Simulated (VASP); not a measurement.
Sb4C3:

```
Sb C
1.0
     3.43414    0.00000    0.00000
    -1.71707    2.97405    0.00000
     0.00000    0.00000   13.55058
Sb C
4 3
Direct
  0.33333 0.66667 0.37138
  0.66667 0.33333 0.62862
  0.66667 0.33333 0.87527
  0.33333 0.66667 0.12473
  0.00000 0.00000 0.24493
  0.00000 0.00000 0.75507
  0.00000 0.00000 0.50000
```

The cell was built by a generator and needn't be a form met in nature.

The cell isn't the ideal one: species swapped into the Nb3S4 type (P-3m1, No. 164).

```yaml
Program: VASP 6.6.1
Task: relaxation of cell and atoms
Functional: PBE
Potentials_or_basis: VASP PAW PBE potentials, release 64 (Sb, C)
Cutoff: 600 eV
k_mesh: 6 × 6 × 2
Occupations: gaussian, width 0.1 eV
Spin: no spin polarisation
```

At the start: pressure -10.6 GPa; volume 19.77 Å³/atom.

Q: How do energy, volume and symmetry change on relaxing?

A: Over 38 steps the energy falls by 312.1 meV/atom and the volume is 18.45 Å³/atom (-6.7 %); space group P-3m1 (No. 164, to 0.05 Å).

Step by step:
| step | energy change (eV) | largest force (eV/Å) | pressure (GPa) | volume (Å³) |
| --- | --- | --- | --- | --- |
| 1 | 0.0000 | 1.9197 | -10.55 | 138.40 |
| 2 | -0.9263 | 2.5525 | 8.90 | 113.67 |
| 3 | -1.1562 | 1.9223 | 0.85 | 120.14 |
| 4 | -1.4924 | 0.9927 | 3.61 | 117.98 |
| 5 | -1.5247 | 0.9283 | 5.18 | 117.19 |
| 6 | -1.8021 | 0.9569 | 0.95 | 124.33 |
| 7 | -1.9355 | 0.9325 | -1.83 | 131.95 |
| 8 | -1.9519 | 0.8596 | -2.84 | 135.56 |
| 9 | -2.0615 | 0.5272 | 0.14 | 136.22 |
| 10 | -2.0744 | 0.4211 | -0.64 | 136.07 |
| 11 | -2.1168 | 0.1883 | 0.13 | 134.56 |
| 12 | -2.1175 | 0.1890 | 0.25 | 134.36 |
| 13 | -2.1196 | 0.0686 | -0.46 | 134.91 |
| 14 | -2.1197 | 0.0615 | -0.33 | 134.80 |
| 15 | -2.1222 | 0.0679 | -0.25 | 134.31 |
| 16 | -2.1274 | 0.1304 | 0.03 | 132.82 |
| 17 | -2.1254 | 0.2483 | 0.67 | 129.87 |
| 18 | -2.1286 | 0.1738 | 0.27 | 131.69 |
| 19 | -2.1308 | 0.1713 | 0.18 | 131.57 |
| 20 | -2.1347 | 0.1622 | -0.05 | 131.23 |
| 21 | -2.1312 | 0.3335 | -0.49 | 130.52 |
| 22 | -2.1352 | 0.1579 | -0.17 | 131.04 |
| 23 | -2.1375 | 0.1619 | -0.12 | 130.83 |
| 24 | -2.1440 | 0.1751 | 0.04 | 130.19 |
| 25 | -2.1547 | 0.2060 | 0.41 | 128.92 |
| 26 | -2.1609 | 0.2817 | 1.34 | 126.40 |
| 27 | -2.1617 | 0.2601 | 1.06 | 127.07 |
| 28 | -2.1661 | 0.2503 | 0.87 | 127.14 |
| 29 | -2.1733 | 0.2238 | 0.32 | 127.34 |
| 30 | -2.1736 | 0.2153 | 0.16 | 127.40 |
| 31 | -2.1760 | 0.1720 | 0.18 | 127.52 |
| 32 | -2.1805 | 0.0667 | 0.23 | 127.90 |
| 33 | -2.1778 | 0.2016 | 0.35 | 128.66 |
| 34 | -2.1813 | 0.0398 | 0.26 | 128.15 |
| 35 | -2.1833 | 0.0297 | 0.04 | 128.65 |
| 36 | -2.1843 | 0.0490 | -0.32 | 129.51 |
| 37 | -2.1843 | 0.0453 | -0.27 | 129.36 |
| 38 | -2.1848 | 0.0207 | 0.08 | 129.12 |

Final structure:
```
CELL_PARAMETERS angstrom
3.41099 0.00000 0.00000
-1.70549 2.95400 0.00000
0.00000 0.00000 12.81470
ATOMIC_POSITIONS crystal
Sb 0.33333 0.66667 0.38609
Sb 0.66667 0.33333 0.61391
Sb 0.66667 0.33333 0.88091
Sb 0.33333 0.66667 0.11909
C 0.00000 0.00000 0.19378
C 0.00000 0.00000 0.80622
C 0.00000 0.00000 0.50000
```

Caveat: this functional lacks dispersion, which binds the layers, so the pressure and a relaxed spacing across them are unreliable.

Run time: the PBE cell relaxation behind this (7 atoms in its input) took 13 min on one MPI rank of Intel Xeon Platinum 8488C (Sapphire Rapids). Command: `mpirun -np 1 vasp_std > vasp.out`. The host was shared with other jobs, which can slow a run.
